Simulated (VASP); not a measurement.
OSZICAR of a VASP run for the elastic constants of CoPt (L1_0) by finite differences (IBRION = 6), where each numbered step is a slightly displaced or strained cell:

### OSZICAR
```
...
DAV:  13    -0.148418319678E+02    0.25323E-06   -0.11592E-09 11338   0.490E-04    0.749E-05
DAV:  14    -0.148418320020E+02   -0.34197E-07   -0.43492E-10 11170   0.226E-04
  12 F= -.14841832E+02 E0= -.14841796E+02  d E =-.107829E-03  mag=     2.2234
       N       E                     dE             d eps       ncg     rms          rms(c)
DAV:   1    -0.148959133655E+02   -0.54081E-01   -0.15207E+00 23400   0.100E+01    0.139E+00
DAV:   2    -0.148535333447E+02    0.42380E-01   -0.34435E-02 27544   0.321E+00    0.688E-01
DAV:   3    -0.148431082829E+02    0.10425E-01   -0.39373E-02 28542   0.221E+00    0.427E-01
DAV:   4    -0.148423917612E+02    0.71652E-03   -0.41927E-03 27710   0.173E+00    0.233E-01
DAV:   5    -0.148419235633E+02    0.46820E-03   -0.12092E-03 26394   0.808E-01    0.815E-02
DAV:   6    -0.148418385101E+02    0.85053E-04   -0.22199E-04 30060   0.196E-01    0.492E-02
DAV:   7    -0.148418324607E+02    0.60494E-05   -0.27117E-05 29372   0.597E-02    0.236E-02
DAV:   8    -0.148418310568E+02    0.14039E-05   -0.64785E-06 30976   0.346E-02    0.733E-03
DAV:   9    -0.148418320916E+02   -0.10348E-05   -0.10956E-06 24834   0.147E-02    0.212E-03
DAV:  10    -0.148418321160E+02   -0.24433E-07   -0.48567E-08 12198   0.295E-03
  13 F= -.14841832E+02 E0= -.14841796E+02  d E =-.107731E-03  mag=     2.2233
       N       E                     dE             d eps       ncg     rms          rms(c)
DAV:   1    -0.148346322354E+02    0.71999E-02   -0.14334E+00 14074   0.961E+00    0.654E-01
DAV:   2    -0.148376162004E+02   -0.29840E-02   -0.25194E-02 19482   0.201E+00    0.379E-01
DAV:   3    -0.148390310814E+02   -0.14149E-02   -0.36110E-03 20404   0.122E+00    0.336E-01
DAV:   4    -0.148413645173E+02   -0.23334E-02   -0.44689E-03 17418   0.183E+00    0.341E-01
DAV:   5    -0.148440117353E+02   -0.26472E-02   -0.22063E-03 19990   0.112E+00    0.265E-02
DAV:   6    -0.148440383092E+02   -0.26574E-04   -0.11350E-04 15176   0.109E-01    0.131E-02
DAV:   7    -0.148440610928E+02   -0.22784E-04   -0.26565E-06 20304   0.180E-02    0.829E-03
DAV:   8    -0.148441031017E+02   -0.42009E-04   -0.10053E-06 17608   0.110E-02    0.212E-03
DAV:   9    -0.148441097463E+02   -0.66446E-05   -0.85054E-08  9324   0.343E-03    0.722E-04
DAV:  10    -0.148441124675E+02   -0.27212E-05   -0.22165E-08  7436   0.199E-03    0.363E-04
DAV:  11    -0.148441124050E+02    0.62437E-07   -0.44859E-09  7400   0.868E-04
  14 F= -.14844112E+02 E0= -.14844080E+02  d E =-.983629E-04  mag=     2.2216
       N       E                     dE             d eps       ncg     rms          rms(c)
DAV:   1    -0.148343851547E+02    0.97273E-02   -0.26838E+00 13720   0.116E+01    0.878E-01
DAV:   2    -0.148433629948E+02   -0.89778E-02   -0.30540E-02 17706   0.223E+00    0.481E-01
DAV:   3    -0.148448259718E+02   -0.14630E-02   -0.37048E-03 18188   0.163E+00    0.301E-01
DAV:   4    -0.148443001233E+02    0.52585E-03   -0.11806E-03 17200   0.102E+00    0.845E-02
DAV:   5    -0.148441112587E+02    0.18886E-03   -0.48149E-04 18892   0.256E-01    0.389E-02
DAV:   6    -0.148441137117E+02   -0.24530E-05   -0.27210E-05 17398   0.938E-02    0.119E-02
DAV:   7    -0.148441128441E+02    0.86758E-06   -0.21142E-06 15794   0.164E-02    0.651E-03
DAV:   8    -0.148441128185E+02    0.25673E-07   -0.25901E-07 12176   0.639E-03
  15 F= -.14844113E+02 E0= -.14844080E+02  d E =-.987965E-04  mag=     2.2216
       N       E                     dE             d eps       ncg     rms          rms(c)
DAV:   1    -0.148387900715E+02    0.53228E-02   -0.17294E+00  7852   0.944E+00    0.636E-01
DAV:   2    -0.148430183042E+02   -0.42282E-02   -0.16411E-02  9604   0.157E+00    0.346E-01
DAV:   3    -0.148439398705E+02   -0.92157E-03   -0.16388E-03 10806   0.100E+00    0.192E-01
DAV:   4    -0.148437331154E+02    0.20676E-03   -0.51994E-04  9932   0.675E-01    0.628E-02
DAV:   5    -0.148436423544E+02    0.90761E-04   -0.20018E-04 11302   0.190E-01    0.268E-02
DAV:   6    -0.148436459292E+02   -0.35749E-05   -0.22267E-05 10332   0.736E-02    0.808E-03
DAV:   7    -0.148436456557E+02    0.27356E-06   -0.15245E-06  8494   0.123E-02    0.425E-03
DAV:   8    -0.148436459893E+02   -0.33363E-06   -0.39793E-07  7954   0.656E-03    0.182E-03
DAV:   9    -0.148436463087E+02   -0.31939E-06   -0.11976E-07  5110   0.515E-03    0.679E-04
DAV:  10    -0.148436463522E+02   -0.43473E-07   -0.58198E-08  4196   0.264E-03
  16 F= -.14843646E+02 E0= -.14843604E+02  d E =-.126633E-03  mag=     2.2217
       N       E                     dE             d eps       ncg     rms          rms(c)
DAV:   1    -0.148332540372E+02    0.10392E-01   -0.35370E+00  7864   0.135E+01    0.901E-01
DAV:   2    -0.148429848119E+02   -0.97308E-02   -0.38801E-02 10462   0.255E+00    0.530E-01
DAV:   3    -0.148444993323E+02   -0.15145E-02   -0.50247E-03 10142   0.194E+00    0.348E-01
DAV:   4    -0.148438466730E+02    0.65266E-03   -0.15587E-03  9970   0.115E+00    0.976E-02
DAV:   5    -0.148436543449E+02    0.19233E-03   -0.39867E-04 11332   0.254E-01    0.423E-02
DAV:   6    -0.148436475227E+02    0.68222E-05   -0.38556E-05 11598   0.112E-01    0.158E-02
DAV:   7    -0.148436463697E+02    0.11531E-05   -0.30117E-06 10054   0.251E-02    0.766E-03
DAV:   8    -0.148436464483E+02   -0.78608E-07   -0.84813E-07  7872   0.104E-02
  17 F= -.14843646E+02 E0= -.14843604E+02  d E =-.126107E-03  mag=     2.2217
       N       E                     dE             d eps       ncg     rms          rms(c)
DAV:   1    -0.148401608529E+02    0.34855E-02   -0.20444E+00 13720   0.996E+00    0.468E-01
DAV:   2    -0.148440040699E+02   -0.38432E-02   -0.24795E-02 17314   0.193E+00    0.272E-01
DAV:   3    -0.148443879477E+02   -0.38388E-03   -0.12679E-03 20190   0.751E-01    0.147E-01
DAV:   4    -0.148442457898E+02    0.14216E-03   -0.31609E-04 18064   0.512E-01    0.696E-02
DAV:   5    -0.148441246067E+02    0.12118E-03   -0.62487E-04 17504   0.246E-01    0.309E-02
DAV:   6    -0.148441180024E+02    0.66043E-05   -0.30811E-05 17032   0.840E-02    0.113E-02
DAV:   7    -0.148441142004E+02    0.38021E-05   -0.84765E-06 14860   0.218E-02    0.612E-03
DAV:   8    -0.148441133523E+02    0.84805E-06   -0.20150E-06 15356   0.117E-02    0.212E-03
DAV:   9    -0.148441132036E+02    0.14872E-06   -0.24816E-07 12562   0.628E-03    0.688E-04
DAV:  10    -0.148441130997E+02    0.10392E-06   -0.74407E-08  7436   0.277E-03    0.384E-04
DAV:  11    -0.148441130763E+02    0.23395E-07   -0.22189E-08  7280   0.173E-03
  18 F= -.14844113E+02 E0= -.14844080E+02  d E =-.983317E-04  mag=     2.2216
       N       E                     dE             d eps       ncg     rms          rms(c)
DAV:   1    -0.148405545429E+02    0.35586E-02   -0.35910E+00 13726   0.115E+01    0.180E-01
DAV:   2    -0.148446983077E+02   -0.41438E-02   -0.43130E-02 16374   0.226E+00    0.154E-01
DAV:   3    -0.148446061759E+02    0.92132E-04   -0.10215E-03 15650   0.291E-01    0.130E-01
DAV:   4    -0.148442764367E+02    0.32974E-03   -0.12361E-03 19248   0.561E-01    0.163E-01
DAV:   5    -0.148441582421E+02    0.11819E-03   -0.86041E-04 20050   0.598E-01    0.497E-02
DAV:   6    -0.148441215900E+02    0.36652E-04   -0.64379E-05 17852   0.106E-01    0.245E-02
DAV:   7    -0.148441158754E+02    0.57146E-05   -0.82680E-06 15622   0.193E-02    0.139E-02
DAV:   8    -0.148441131083E+02    0.27672E-05   -0.79125E-06 15394   0.189E-02    0.241E-03
DAV:   9    -0.148441130026E+02    0.10563E-06   -0.67107E-07 17700   0.598E-03    0.684E-04
DAV:  10    -0.148441130033E+02   -0.65143E-09   -0.71314E-09  7364   0.119E-03
  19 F= -.14844113E+02 E0= -.14844080E+02  d E =-.983398E-04  mag=     2.2216
       N       E                     dE             d eps       ncg     rms          rms(c)
DAV:   1    -0.148406862881E+02    0.34267E-02   -0.23467E+00  7918   0.938E+00    0.133E-01
DAV:   2    -0.148439068986E+02   -0.32206E-02   -0.32164E-02  9372   0.205E+00    0.104E-01
DAV:   3    -0.148438310988E+02    0.75800E-04   -0.82768E-04  8924   0.265E-01    0.769E-02
DAV:   4    -0.148437317261E+02    0.99373E-04   -0.36762E-04 11778   0.387E-01    0.102E-01
DAV:   5    -0.148436723347E+02    0.59391E-04   -0.43929E-04 11756   0.374E-01    0.299E-02
DAV:   6    -0.148436477903E+02    0.24544E-04   -0.25342E-05 10586   0.631E-02    0.162E-02
DAV:   7    -0.148436472080E+02    0.58230E-06   -0.84361E-06  9100   0.181E-02    0.718E-03
DAV:   8    -0.148436460630E+02    0.11450E-05   -0.22935E-06  9386   0.109E-02    0.268E-03
DAV:   9    -0.148436465008E+02   -0.43773E-06   -0.77050E-07  8926   0.554E-03    0.551E-04
DAV:  10    -0.148436467695E+02   -0.26876E-06   -0.23589E-08  4304   0.154E-03    0.278E-04
DAV:  11    -0.148436467455E+02    0.24021E-07   -0.65679E-09  4178   0.849E-04
  20 F= -.14843647E+02 E0= -.14843605E+02  d E =-.126552E-03  mag=     2.2217
       N       E                     dE             d eps       ncg     rms          rms(c)
DAV:   1    -0.148377754088E+02    0.58714E-02   -0.48538E+00  7882   0.134E+01    0.179E-01
DAV:   2    -0.148443998130E+02   -0.66244E-02   -0.67302E-02 10060   0.284E+00    0.174E-01
DAV:   3    -0.148443240155E+02    0.75797E-04   -0.13386E-03  8764   0.293E-01    0.154E-01
DAV:   4    -0.148439069188E+02    0.41710E-03   -0.44836E-04 11404   0.308E-01    0.127E-01
DAV:   5    -0.148437091972E+02    0.19772E-03   -0.16931E-03 11400   0.556E-01    0.878E-02
DAV:   6    -0.148436753748E+02    0.33822E-04   -0.89988E-05 11070   0.260E-01    0.435E-02
DAV:   7    -0.148436576323E+02    0.17742E-04   -0.18009E-05  8632   0.307E-02    0.267E-02
DAV:   8    -0.148436468622E+02    0.10770E-04   -0.33579E-05  8908   0.380E-02    0.421E-03
DAV:   9    -0.148436467946E+02    0.67617E-07   -0.12369E-06 11326   0.871E-03    0.102E-03
DAV:  10    -0.148436468027E+02   -0.81000E-08   -0.13836E-08  4766   0.139E-03
  21 F= -.14843647E+02 E0= -.14843605E+02  d E =-.126567E-03  mag=     2.2217
```

Task: Which electronic solver shows in the log?

Result: It is blocked Davidson (ALGO = Normal, or the opening steps of other solvers). The INCAR had ALGO = Normal.

Task: How was spin treated?

Result: Collinear spin (ISPIN = 2): the summary line carries one mag value, 2.22 μB in the cell.

Task: Can the final energy be trusted as converged?

Result: The electronic loop converged, but this is the energy of the last displaced cell, with one atom moved off its site (-14.8436 eV), not of the relaxed crystal (-14.8446 eV). The settings were EDIFF = 1E-7, NELM = 100 (PBEsol GGA, plane waves, VASP's PBE PAW potentials (set 64)).

The compound is CoPt in the L1_0 structure. It was relaxed first.
